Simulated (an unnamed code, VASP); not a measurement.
# Cross-check of Tl2Te between VASP and the unnamed code, part 2 of 2

One calculation is typed for both programs; each brings its own data sets. How far apart do they land? The cell is generated by rule, not measured, and may not be a known phase. Of the first pair: The cell is taken from a series of runs on this material, whose earlier steps may have relaxed, scaled, displaced or heated it; both programs get it as it stands.

VASP 6.6.1 and the unnamed code.

So far: The starting structure; VASP: relaxation of cell and atoms, PBEsol, pair 1.

**3. The unnamed code: relaxation of cell and atoms, PBEsol, pair 1**

Level of this step: the unnamed code beside VASP: Kohn-Sham DFT, plane waves, PBEsol (unnamed code).

The unnamed code runs on its default PAW (the set named soft_2) files.

The same cell, functional, mesh and smearing now go to the unnamed code, which takes its cutoff from its data sets.

Input file input.yaml:

```yaml
crystal:
  lattice:
    - [3.5092487123, -6.7447573991, 0.0]
    - [3.5092487123, 6.7447573991, 0.0]
    - [0.0, 0.0, 4.4967544782]
  atoms:
    - { symbol: Te, position: [0.8658528554, 0.1341471446, 0.0] }
    - { symbol: Te, position: [0.1341471446, 0.8658528554, 0.0] }
    - { symbol: Tl, position: [0.6433298516, 0.3566701484, 0.0] }
    - { symbol: Tl, position: [0.3566701484, 0.6433298516, 0.0] }
    - { symbol: Tl, position: [0.7614518771, 0.7614518771, 0.5] }
    - { symbol: Tl, position: [0.2385481229, 0.2385481229, 0.5] }
kpoints:
  mp_grid: { grid: [6, 6, 8] }
hamiltonian:
  xc: pbesol
scf:
  occupations: { method: gaussian, width: 0.01 }
output:
  forces: true
  stress: true
  eigenvalues: true
relax:
  adjacent_minimum: "off"
  f_tol: 0.001
  max_steps: 60
  cell: { stress_tol: 0.01 }
```

The run is started by

```console
$ dft run input.yaml --threads 8 --pin off --max-ram 14336MiB --backend cpu --events-out ev --progress --plain --runs-dir out
```

Numbers of over 12 decimals in the logs are rounded to 6 here.

The program printed:

```text
Engine: dft, aarch64-unknown-linux-gnu
Pseudopotentials: kind: paw
Pseudopotential: Te, paw, valence charge 16, recommended cutoff 420 eV (normal), Te.paw
Pseudopotential: Tl, paw, valence charge 13, recommended cutoff 420 eV (normal), Tl.paw
Functional definition: PBEsol
  exchange = pbesol_x
  correlation = pbesol_c
Crystal: 6 atoms, lattice volume = 212.868 Å³
Basis set: ecut = 420 eV, 4187 PW (Γ), exchange–correlation on 108×108×64 points (8 copies of the dense FFT grid, shifted against one another)
Bands: 51, of which v1, the nominal top of the filled ones, is band 42 counted from 1 (41 counted from 0)
Symmetry: 8 space group operations
Space group: Cmmm (ITA 65), of the structure as read, at distance tolerance 6.0e-5 Å
k-points: 65 of 288
Non-local potential: Te, projectors of the file, l = 0: 2, l = 1: 2, l = 2: 2, l = 3: 2
Non-local potential: Tl, projectors of the file, l = 0: 2, l = 1: 2, l = 2: 2, l = 3: 1
PAW form: soft (Blöchl's): semilocal exchange-correlation on the pseudo side does not see the compensation charge
PAW frozen core: Te, regenerated for the run's functional, and the local potential with it (the file was generated under x = pbe(κ = 0.804, μ = 0.219515), c = pbe(β = 0.066725))
PAW frozen core: Tl, regenerated for the run's functional, and the local potential with it (the file was generated under x = pbe(κ = 0.804, μ = 0.219515), c = pbe(β = 0.066725))
PAW one-centre angular grid: Te, 590 points (default); XC on 64 Gauss nodes
PAW one-centre angular grid: Tl, 590 points (default); XC on 64 Gauss nodes
Initial density: superposition of atomic densities (neutral atoms: chi_scale 0, normalization atom), corrected by the library's trained network
Initial wavefunctions: pseudopotential atomic-orbital guess
Functional: x = pbesol(κ = 0.804, μ = 0.123457), c = pbesol(β = 0.046)
SCF iter   1: F=—  HF=-58986.162528 eV  |F-HF|=—  |Δ(HF+E_count)|=         —  Δρ=2.54e-3  dr2=2.06e-2  ethr=1.77e-3  ⟨swp⟩=7.0  Hψ=13960  notcnv=0
preconditioner: auto → LDOS  [insulator: Δε(μ)=0.028 eV  Ē_g=11.614 eV  σ=0.010 eV  W_gap=0.53  n_scr=48 (ndim 8)  ℏωp=20.4 eV  f_vac=0.083  D(μ)=4.52/eV (n_scr^D=28)  ε∞_Penn≈4.1  β→1.0]
SCF iter   2: F=—  HF=-58986.157213 eV  |F-HF|=—  |Δ(HF+E_count)|=   5.32e-3  Δρ=1.63e-3  dr2=5.47e-3  ethr=2.45e-5  ⟨swp⟩=3.0  Hψ=6634  notcnv=0  defer=215
SCF iter   3: F=—  HF=-58986.155191 eV  |F-HF|=—  |Δ(HF+E_count)|=   2.02e-3  Δρ=4.46e-4  dr2=8.27e-4  ethr=6.51e-6  ⟨swp⟩=2.0  Hψ=5550  notcnv=0  defer=215
SCF iter   4: F=—  HF=-58986.155058 eV  |F-HF|=—  |Δ(HF+E_count)|=   1.34e-4  Δρ=1.71e-4  dr2=1.45e-4  ethr=9.85e-7  ⟨swp⟩=2.1  Hψ=5108  notcnv=0  defer=215
SCF iter   5: F=—  HF=-58986.155027 eV  |F-HF|=—  |Δ(HF+E_count)|=   3.10e-5  Δρ=8.59e-5  dr2=3.71e-5  ethr=1.73e-7  ⟨swp⟩=2.1  Hψ=5117  notcnv=0  defer=215
SCF iter   6: F=—  HF=-58986.155084 eV  |F-HF|=—  |Δ(HF+E_count)|=   5.77e-5  Δρ=2.82e-5  dr2=1.90e-6  ethr=4.42e-8  ⟨swp⟩=2.1  Hψ=5158  notcnv=0  defer=215
SCF iter   7: F=—  HF=-58986.155084 eV  |F-HF|=—  |Δ(HF+E_count)|=   1.63e-7  Δρ=9.40e-6  dr2=3.98e-7  ethr=2.27e-9  ⟨swp⟩=2.0  Hψ=5176  notcnv=0  defer=215
SCF iter   8: F=-58986.155084 eV  HF=-58986.155084 eV  |F-HF|=6.43e-9  |Δ(HF+E_count)|=   6.82e-8  Δρ=2.97e-6  dr2=1.64e-8  ethr=1.19e-10  ⟨swp⟩=10.6  Hψ=14767  notcnv=0
SCF 1 converged in 8 iterations: F = -58986.155084 eV  dr2 = 1.64e-8
  greatest PAW one-centre occupation: 0.998 electrons in one spin orbital (limit 2), on the Te atom at site 1 (counted from 0), in its partial waves of l = 2
relax step   1: F+E_penalty+E_count = -58986.15508441 eV  Δ(F+E_penalty+E_count) = +0.000e0 eV  max|allowed force component| = 2.496e-2 eV/Å  Δτ_max = 0.0000 Å  P = -0.038 GPa  Ω = 212.868 Å³  (8 SCF iters, dr2 threshold 1.00e-7 eV, accepted)
[...]
relax step   3: F+E_penalty+E_count = -58986.15570842 eV  Δ(F+E_penalty+E_count) = -1.283e-4 eV  max|allowed force component| = 1.191e-3 eV/Å  Δτ_max = 0.0044 Å  P = +0.001 GPa  Ω = 212.385 Å³  energy of the carried Pulay correction = +8.959e-5 eV  (6 SCF iters, dr2 threshold 6.16e-9 eV, accepted)
[...]
relax step   4: F+E_penalty+E_count = -58986.15571880 eV  Δ(F+E_penalty+E_count) = -1.037e-5 eV  max|allowed force component| = 7.804e-4 eV/Å  Δτ_max = 0.0012 Å  P = +0.003 GPa  Ω = 212.370 Å³  energy of the carried Pulay correction = +9.251e-5 eV  (6 SCF iters, dr2 threshold 4.04e-10 eV, accepted)
[...]
relax step   5: F+E_penalty+E_count = -58986.15562302 eV  Δ(F+E_penalty+E_count) = +9.578e-5 eV  max|allowed force component| = 7.858e-4 eV/Å  Δτ_max = 0.0000 Å  P = +0.003 GPa  Ω = 212.370 Å³  stress off target by 8.24e-3 GPa  SCF on the basis re-selected at this cell (its energy is not comparable with the rows above)  (6 SCF iters)
basis re-selected at this cell: Δ(F+E_penalty+E_count) = +9.578e-5 eV, ΔP = -0.000 GPa vs the last step (what re-selecting the basis moved, of the pressure what is left beyond the Pulay correction that the steps carried, after the strain that the cell walked since its last selection, with what the two solves' SCF thresholds leave and, on support functions, any second-order correction that the steps lacked; it is no measure of the basis error at this ecutwfc). The dense FFT grid was sized anew with the basis: this SCF ran on 54×54×30 points, the steps before it on 54×54×32, so part of this shift can come from that change (see relax.cell in the input reference). [rest of the remark cut]
SCF converged after 6 iterations
Free energy (F): -58986.155623 eV
Harris-Foulkes:  -58986.155623 eV  (|F-HF|=7.28e-12)
Internal energy: -58986.155391 eV  (E = F + TS)
E sigma→0 (E₀):  -58986.155507 eV
Entropy (-TS):   -0.000232 eV (-0.039 meV/atom)
Fermi energy:    7.364001 eV
--- Per-component energies (eV) ---
  E_band       = -651.431510
  E_kinetic    = 1693.089201
  E_local      = -7176.300352  (includes V_loc(G=0)·N_el)
  E_nonlocal   = 662.209308
  E_hartree    = 3398.263983
  E_xc         = -1162.070140
  E_vxc        = -776.814981  (∫ρ·V_xc dr)
  E_paw        = -49236.194509  (= ΣΔE_a)
  E_vpaw       = -1850.142432  (= ΣTr[D̂ρ^β])
  E_aug_tail   = -0.000227  (compensation charges beyond the density's cutoff)
  E_ewald      = -7166.055345
  E_core_change = 0.902691  (= ΣΔE_core)
  E_smearing   = -0.000232  (= −TS)
  E_closure    = -0.000000  (closes the sum)
  Σ components = -58986.155623   (vs F -58986.155623, Δ=0.00e0)
--- Forces (eV/Å), atoms counted from 1 ---
  atom   1  Te     0.00000000     0.00078580     0.00000000
  atom   2  Te    -0.00000000    -0.00078580    -0.00000000
  atom   3  Tl     0.00000000    -0.00023026    -0.00000000
  atom   4  Tl     0.00000000     0.00023026     0.00000000
  atom   5  Tl     0.00032290    -0.00000000    -0.00000000
  atom   6  Tl    -0.00032290     0.00000000     0.00000000
  max |Σ_I F_I| component: 9.22e-19 eV/Å
--- Stress (GPa, compression-positive) ---
        0.000934      -0.000000      -0.000000
       -0.000000       0.008240       0.000000
       -0.000000       0.000000       0.001007
  P = ⅓ Tr σ = 0.0034 GPa (0.034 kbar)
--- Band table (eV; the first three rows and the last of 65) ---
  k-point 0: bands = [... 38 lower, 6.6342, 7.1402, 7.2237, 7.4951, 7.7393, 9.9895, 10.3472, 11.1122, ... 5 higher]
  k-point 1: bands = [... 38 lower, 6.6848, 6.8876, 7.0663, 7.5155, 7.7750, 9.6653, 9.8905, 10.6407, ... 5 higher]
  k-point 2: bands = [... 38 lower, 5.8659, 6.0631, 6.4558, 7.5663, 7.8846, 8.7029, 9.7231, 10.3770, ... 5 higher]
  k-point 64: bands = [... 38 lower, 4.9326, 5.4650, 6.1188, 6.9687, 8.2682, 8.5600, 8.8671, 9.8085, ... 5 higher]
--- Relaxed structure (4 steps of the walk, 4 accepted, 1 SCFs on fresh bases) ---
  F+E_penalty+E_count = -58986.15562302 eV   max|allowed force component| = 7.858e-4 eV/Å   (the final SCF, on the basis selected at the relaxed cell)
  cell:  # Å, volume = 212.3696 Å³
    - [3.504472, -6.754944, 7.494591237727732e-19]
    - [3.504472, 6.754944, 7.494591237727736e-19]
    - [9.603575999730854e-19, 0, 4.485575]
  atoms:
    - { symbol: Te, position: [0.866448, 0.133552, 0] }
    - { symbol: Te, position: [0.133552, 0.866448, 0] }
    - { symbol: Tl, position: [0.644023, 0.355977, 0] }
    - { symbol: Tl, position: [0.355977, 0.644023, 0.0] }
    - { symbol: Tl, position: [0.759844, 0.759844, 0.5] }
    - { symbol: Tl, position: [0.240156, 0.240156, 0.5] }
```

It took 22 s on 8 threads of Arm Neoverse V2, shared host; peak memory 1.1 GiB.

Reading the cycles: dr2 is the Hartree energy of the density residual (eV), the measure of convergence; HF is the Harris–Foulkes estimate of the energy, which meets the free energy F at convergence.

**4. Side by side**

Known differences besides the potentials themselves: the data sets hold 84 valence electrons in the unnamed code (on its default PAW (the set named soft_2) files) and 64 in VASP; the cutoff is 420 eV in the unnamed code and 500 eV in VASP; the unnamed code makes its cores anew for this functional, VASP keeps those of its PBE data sets; the unnamed code adds a Pulay correction to the stress that steers its cell, VASP none. Total energies have different zeros and are not compared.

The two programs side by side:

| quantity | unnamed code | VASP | difference |
| --- | --- | --- | --- |
| volume (Å³) | 212.37 | 212.00 | +0.17 % |
| edge a after relaxation, in the typed setting (Å) | 7.610 | 7.604 | +0.07 % |
| edge c after relaxation, in the typed setting (Å) | 4.486 | 4.485 | +0.02 % |

**5. VASP: relaxation of cell and atoms, PBEsol, pair 2**

The relaxed volume is the usual yardstick between codes: in a stiff, nearly cubic crystal its relative difference is about their pressure difference at one cell divided by the bulk modulus. Its start cell is another than that of the pair before, and may be another structure of the material.

Input file INCAR:

```
SYSTEM = Tl2Te
PREC = Accurate
ENCUT = 500
EDIFF = 1E-07
NELM = 120
ISMEAR = 0
SIGMA = 0.01
LREAL = .FALSE.
ALGO = Normal
GGA = PS
NBANDS = 39
LORBIT = 11
LWAVE = .FALSE.
LCHARG = .FALSE.
ISIF = 3
IBRION = 2
NSW = 80
EDIFFG = -0.005
LASPH = .TRUE.
GGA_COMPAT = .FALSE.
NELMIN = 4
KPAR = 2
```

Input file POSCAR:

```
Tl2Te
1.0
    5.7654034827      0.0000000000      0.0000000000
    0.0000000000      6.8033541537      0.0000000000
    0.0000000000      0.0000000000      6.8033541537
Te Tl
2 4
Direct
    0.1768535433      0.0000000000      0.9999999315
    0.6768535433      0.5000000000      0.4999999315
    0.1770125194      0.3247811915      0.3247811230
    0.6770125193      0.8247811914      0.1752187401
    0.6770125193      0.1752188085      0.8247811230
    0.1770125194      0.6752188086      0.6752187400
```

Input file KPOINTS:

```
Automatic mesh
0
Gamma
4 4 4
0 0 0
```

PAW data sets: Te and Tl_d (PBE family, release 64).

The run is started by

```console
$ mpirun -np 2 vasp_std
```

The program printed:

```text
[banner, memory and clock lines left out]
running    2 mpi-ranks, on    1 nodes
[...]
[... a notice as in an earlier step ...]

 LDA part: xc-table for (Slater+PW92), standard interpolation
 POSCAR, INCAR and KPOINTS ok, starting setup
[...]
entering main loop
       N       E                     dE             d eps       ncg     rms          rms(c)
DAV:   1     0.338072849801E+03    0.33807E+03   -0.29167E+04  1404   0.136E+03
DAV:   2    -0.367309193482E+00   -0.33844E+03   -0.32745E+03  1544   0.286E+02
DAV:   3    -0.176746980697E+02   -0.17307E+02   -0.16603E+02  1658   0.487E+01
DAV:   4    -0.180415504244E+02   -0.36685E+00   -0.36641E+00  1668   0.677E+00
[...]
DAV:  14    -0.172256716728E+02   -0.30167E-06   -0.71377E-07  1415   0.418E-03    0.220E-03
DAV:  15    -0.172256718803E+02   -0.20746E-06   -0.28992E-07  1156   0.209E-03    0.644E-04
DAV:  16    -0.172256718985E+02   -0.18185E-07   -0.14247E-08   912   0.642E-04
   1 F= -.17225672E+02 E0= -.17225531E+02  d E =-.172257E+02
[...]
N       E                     dE             d eps       ncg     rms          rms(c)
DAV:   1    -0.172266208591E+02   -0.94898E-03   -0.18468E-02  1411   0.787E-01    0.183E-01
DAV:   2    -0.172258281170E+02    0.79274E-03   -0.17852E-03  1418   0.238E-01    0.576E-02
DAV:   3    -0.172257109194E+02    0.11720E-03   -0.41873E-04  1509   0.116E-01    0.409E-02
DAV:   4    -0.172257091817E+02    0.17378E-05   -0.14247E-05  1474   0.180E-02    0.196E-02
DAV:   5    -0.172257097005E+02   -0.51883E-06   -0.64288E-06  1641   0.140E-02    0.409E-03
DAV:   6    -0.172257097468E+02   -0.46350E-07   -0.26932E-07  1301   0.248E-03
   2 F= -.17225710E+02 E0= -.17225569E+02  d E =-.378483E-04
 trial-energy change:   -0.000038  1 .order   -0.000038   -0.000061   -0.000015
 step:   1.3362(harm=  1.3362)  dis= 0.00015  next Energy=   -17.225713 (dE=-0.408E-04)
 reached required accuracy - stopping structural energy minimisation
```

Hardware: 2 MPI ranks of AMD EPYC 9R45 (Zen 5), shared host.

From OUTCAR (step 5):

```text
  Total       -0.0083602     -0.0135403     -0.0135403      0.0000000     -0.0000000      0.0000000
  in kB       -0.0502536     -0.0813916     -0.0813916      0.0000000     -0.0000000      0.0000000
  external PRESSURE =      -0.0710123 kB  Pullay stress =       0.0000000 kB

 POSITION                                       TOTAL-FORCE (eV/Angst)
 -----------------------------------------------------------------------------------
      1.01927      6.80089      6.80089         0.001930      0.000000      0.000000
      3.90064      3.40045      3.40045         0.001930      0.000000      0.000000
      1.02002      2.20888      2.20888        -0.000965      0.001597      0.001597
      3.90139      5.60933      1.19156        -0.000965      0.001597     -0.001597
      3.90139      1.19156      5.60933        -0.000965     -0.001597      0.001597
      1.02002      4.59201      4.59201        -0.000965     -0.001597     -0.001597
 -----------------------------------------------------------------------------------
    total drift:                               -0.000149      0.000065      0.000819

  FREE ENERGIE OF THE ION-ELECTRON SYSTEM (eV)
  ---------------------------------------------------
  free  energy   TOTEN  =       -17.2257097468 eV

  energy  without entropy=      -17.2254288694  energy(sigma->0) =      -17.22556931

[... 1 part as in an earlier step ...]

[... 3 further parts left out ...]
[key lines of the parts left out:]
E-fermi :   3.2907
```

**6. The unnamed code: relaxation of cell and atoms, PBEsol, pair 2**

Its own start cell and the same functional, mesh and smearing now go to the unnamed code, which takes its cutoff from its data sets.

The two relaxations start from unlike cells of this crystal, so only their ends are compared.

Input file input.yaml:

```yaml
crystal:
  lattice:
    - [7.2996465413, 0.0, 0.0]
    - [0.0, 7.2996465413, 0.0]
    - [0.0, 0.0, 7.2996465413]
  atoms:
    - { symbol: Te, position: [0.0821957607, 0.0, 0.0] }
    - { symbol: Te, position: [0.5821957607, 0.5, 0.5] }
    - { symbol: Tl, position: [0.2243414741, 0.2591976416, 0.2591976416] }
    - { symbol: Tl, position: [0.7243414741, 0.7591976416, 0.2408023584] }
    - { symbol: Tl, position: [0.7243414741, 0.2408023584, 0.7591976416] }
    - { symbol: Tl, position: [0.2243414741, 0.7408023584, 0.7408023584] }
kpoints:
  mp_grid: { grid: [4, 4, 4] }
hamiltonian:
  xc: pbesol
scf:
  occupations: { method: gaussian, width: 0.01 }
output:
  forces: true
  stress: true
  eigenvalues: true
relax:
  adjacent_minimum: "off"
  f_tol: 0.002
  max_steps: 120
  cell: { stress_tol: 0.03 }
```

The run is started by

```console
$ dft run input.yaml --threads 8 --pin off --max-ram 14336MiB --backend cpu --events-out ev --progress --plain --runs-dir out
```

The program printed:

```text
[...]
Crystal: 6 atoms, lattice volume = 388.960 Å³
Basis set: ecut = 420 eV, 7521 PW (Γ), exchange–correlation on 100×100×100 points (8 copies of the dense FFT grid, shifted against one another)
Bands: 51, of which v1, the nominal top of the filled ones, is band 42 counted from 1 (41 counted from 0)
Symmetry: 8 space group operations
[...]
cell:  # Å, volume = 267.2001 Å³
    - [5.764577, 0, 0.0]
    - [0, 6.808236, 0]
    - [0.0, 0, 6.808236]
  atoms:
    - { symbol: Te, position: [0.176960, 3.143843452478941e-19, -6.238177559249556e-19] }
    - { symbol: Te, position: [0.676960, 0.5, 0.5] }
    - { symbol: Tl, position: [0.176960, 0.324727, 0.324727] }
    - { symbol: Tl, position: [0.676960, 0.824727, 0.175273] }
    - { symbol: Tl, position: [0.676960, 0.175273, 0.824727] }
    - { symbol: Tl, position: [0.176960, 0.675273, 0.675273] }
[key lines of the parts left out:]
SCF converged after 7 iterations
Free energy (F): -58985.368639 eV
Fermi energy:    5.637899 eV
P = ⅓ Tr σ = -0.0233 GPa (-0.233 kbar)
```

The job ended after 47 s (8 threads of Arm Neoverse V2, shared host; peak memory 1.2 GiB).

**7. Side by side**

What differs besides the data sets and the points named for the pairs above, as far as they apply: the data sets hold 84 valence electrons in the unnamed code (on its default PAW (the set named soft_2) files) and 64 in VASP. Total energies have different zeros and are not compared.

Compared:

| quantity | unnamed code | VASP | difference |
| --- | --- | --- | --- |
| volume (Å³) | 267.20 | 266.54 | +0.25 % |
| edge a after relaxation, in the typed setting (Å) | 5.765 | 5.763 | +0.03 % |
| edge b after relaxation, in the typed setting (Å) | 6.808 | 6.801 | +0.11 % |

**8. Results**

```json
{
 "difference in volume (relaxation of cell and atoms, PBEsol, pair 1)": "0.17 %",
 "difference in volume (relaxation of cell and atoms, PBEsol, pair 2)": "0.25 %"
}
```

In words: The difference in volume is 0.25 % (relaxation of cell and atoms, PBEsol, pair 2), within the 1.2 % picked in this series as the mark of a large difference, as far as the stopping tolerances let one tell. The data sets hold unlike numbers of valence electrons (84 in the unnamed code and 64 in VASP), so part of the differences may come from the potentials. 1 further pair of this series is not shown here. How closely two codes agree says nothing of how well the functional describes the real material.

[Lines on the potential files, build, host, timing and source positions are cut from VASP's logs without a mark.]

[Logs are printed without paths, hosts, clocks, repeated set-up lines and the standing remarks that a program may print on its own settings, such as how far it seeks lower states.]

[Hosts, paths, dates, database ids (printed as entryN), source tags and the programs' standing remarks are cut or masked in the printed files.]

[VASP runs that did not converge can be left out without a line of their own.]
